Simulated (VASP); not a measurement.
Method: PBEsol GGA with spin-orbit coupling, VASP's PBE PAW potentials (set 64) (plane waves; VASP).

A VASP calculation is set up with these files.

File KPOINTS:
```
Automatic mesh
0
Gamma
11 11 11
0 0 0
```

POSCAR:
```
NiAl
1
    2.8628019755     0.0000000000     0.0000000000
    0.0000000000     2.8628019755     0.0000000000
    0.0000000000     0.0000000000     2.8628019755
Al Ni
1 1
Direct
  0.5000000000   0.5000000000   0.5000000000
  0.0000000000   0.0000000000   0.0000000000
```

KPOINTS_OPT:
```
k-points along high-symmetry lines
8
Line-mode
Reciprocal
  0.000000   0.000000   0.000000 ! GAMMA
  0.000000   0.500000   0.000000 ! X

  0.000000   0.500000   0.000000 ! X
  0.500000   0.500000   0.000000 ! M

  0.500000   0.500000   0.000000 ! M
  0.000000   0.000000   0.000000 ! GAMMA

  0.000000   0.000000   0.000000 ! GAMMA
  0.500000   0.500000   0.500000 ! R

  0.500000   0.500000   0.500000 ! R
  0.000000   0.500000   0.000000 ! X

  0.500000   0.500000   0.500000 ! R
  0.500000   0.500000   0.000000 ! M
```

### INCAR
```
SYSTEM = NiAl
PREC = Accurate
ENCUT = 400
EDIFF = 1E-6
NELM = 100
ALGO = Normal
LREAL = .FALSE.
LASPH = .TRUE.
ISMEAR = 0
SIGMA = 0.05
GGA = PS
LMAXMIX = 4
LWAVE = .FALSE.
LCHARG = .FALSE.
LSORBIT = .TRUE.
MAGMOM = 0 0 0 0 0 0
GGA_COMPAT = .FALSE.
```

POTCAR, in this order: Al Ni (PBE.64 set). Program: vasp_ncl.

The run wrote:

OSZICAR:
```
       N       E                     dE             d eps       ncg     rms          rms(c)
DAV:   1     0.549987114800E+02    0.54999E+02   -0.47599E+03  2264   0.121E+03
DAV:   2    -0.106241309092E+02   -0.65623E+02   -0.62386E+02  2248   0.252E+02
DAV:   3    -0.131836401271E+02   -0.25595E+01   -0.24974E+01  2736   0.623E+01
DAV:   4    -0.132334444013E+02   -0.49804E-01   -0.49756E-01  2636   0.783E+00
DAV:   5    -0.132352027103E+02   -0.17583E-02   -0.17582E-02  2672   0.151E+00    0.128E+01
DAV:   6    -0.151432691867E+02   -0.19081E+01   -0.29303E+01  2552   0.139E+02    0.164E+01
DAV:   7    -0.116039518661E+02    0.35393E+01   -0.10598E+01  2508   0.859E+01    0.124E+00
DAV:   8    -0.116054261932E+02   -0.14743E-02   -0.50112E-01  3076   0.966E+00    0.108E+00
DAV:   9    -0.115901868051E+02    0.15239E-01   -0.36645E-02  2768   0.437E+00    0.312E-01
DAV:  10    -0.115895997359E+02    0.58707E-03   -0.12285E-03  3060   0.619E-01    0.155E-01
DAV:  11    -0.115894581555E+02    0.14158E-03   -0.45968E-04  3300   0.460E-01    0.491E-02
DAV:  12    -0.115894555174E+02    0.26381E-05   -0.29786E-05  3188   0.974E-02    0.213E-02
DAV:  13    -0.115894542688E+02    0.12486E-05   -0.22284E-06  2408   0.375E-02    0.290E-03
DAV:  14    -0.115894541186E+02    0.15018E-06   -0.11365E-07  1160   0.499E-03
   1 F= -.11589454E+02 E0= -.11588436E+02  d E =-.203553E-02  mag=    -0.0000     0.0000    -0.0000
       N       E                     dE             ncg
```

**OUTCAR**
```
------------------------ aborting loop because EDIFF is reached ----------------------------------------
  FORCE on cell =-STRESS in cart. coord.  units (eV):
  Direction    XX          YY          ZZ          XY          YZ          ZX
  --------------------------------------------------------------------------------------
  Total        0.0052600      0.0052600      0.0052600      0.0000000     -0.0000000     -0.0000000
  in kB        0.3591875      0.3591875      0.3591875      0.0000000     -0.0000000     -0.0000000
  external PRESSURE =       0.3591875 kB  Pullay stress =       0.0000000 kB
  volume of cell :       23.46
      direct lattice vectors                 reciprocal lattice vectors
     2.862801976  0.000000000  0.000000000     0.349308128  0.000000000  0.000000000
     0.000000000  2.862801976  0.000000000     0.000000000  0.349308128  0.000000000
     0.000000000  0.000000000  2.862801976     0.000000000  0.000000000  0.349308128
 POSITION                                       TOTAL-FORCE (eV/Angst)
 -----------------------------------------------------------------------------------
      1.43140      1.43140      1.43140         0.000000      0.000000      0.000000
      0.00000      0.00000      0.00000         0.000000      0.000000      0.000000
 -----------------------------------------------------------------------------------
    total drift:                               -0.000000     -0.000000     -0.000000
  FREE ENERGIE OF THE ION-ELECTRON SYSTEM (eV)
  ---------------------------------------------------
  free  energy   TOTEN  =       -11.5894541186 eV

  energy  without entropy=      -11.5874185862  energy(sigma->0) =      -11.58843635

 Ion:    1  E_soc:     -0.0001750

 Ion:    2  E_soc:     -0.0136768
```
(Selected blocks of OUTCAR.)

File OUTCAR:
```
 val. band max:       10.0510642913   @ k =   0.3636   0.1818   0.0909

 cond. band min:      10.1673022528   @ k =   0.3636   0.2727   0.0909


 Fermi energy:        10.1634782862

 k-point     1 :       0.0000    0.0000    0.0000
  band No.  band energies     occupation
      1      -1.1209      1.00000
      2      -1.1209      1.00000
      3       6.8260      1.00000
      4       6.8260      1.00000
      5       6.8260      1.00000
      6       6.8260      1.00000
      7       8.5388      1.00000
      8       8.5388      1.00000
      9       8.5388      1.00000
     10       8.5388      1.00000
     11       8.6737      1.00000
     12       8.6737      1.00000
     13      15.6374      0.00000
     14      15.6374      0.00000
     15      15.7724      0.00000
     16      15.7724      0.00000
     17      15.7724      0.00000
     18      15.7724      0.00000
     19      18.3634      0.00000
     20      18.3634      0.00000

 k-point     2 :       0.0909    0.0000    0.0000
  band No.  band energies     occupation
      1      -0.9667      1.00000
      2      -0.9667      1.00000
      3       6.8133      1.00000
      4       6.8133      1.00000
      5       6.8624      1.00000
      6       6.8624      1.00000
      7       8.4718      1.00000
      8       8.4718      1.00000
      9       8.5113      1.00000
     10       8.5113      1.00000
     11       8.6408      1.00000
     12       8.6408      1.00000
     13      14.3102      0.00000
     14      14.3102      0.00000
     15      15.8865      0.00000
     16      15.8865      0.00000
     17      15.9755      0.00000
     18      15.9755      0.00000
     19      18.3699      0.00000
     20      18.3699      0.00000

 k-point     3 :       0.1818    0.0000    0.0000
  band No.  band energies     occupation
      1      -0.5077      1.00000
      2      -0.5077      1.00000
      3       6.7092      1.00000
      4       6.7092      1.00000
      5       6.9618      1.00000
...
```

The compound is NiAl in the CsCl type structure. It was relaxed first. NiAl is a metal: the space between the printed "val. band max" and "cond. band min" comes from the finite k-point mesh and is no band gap.
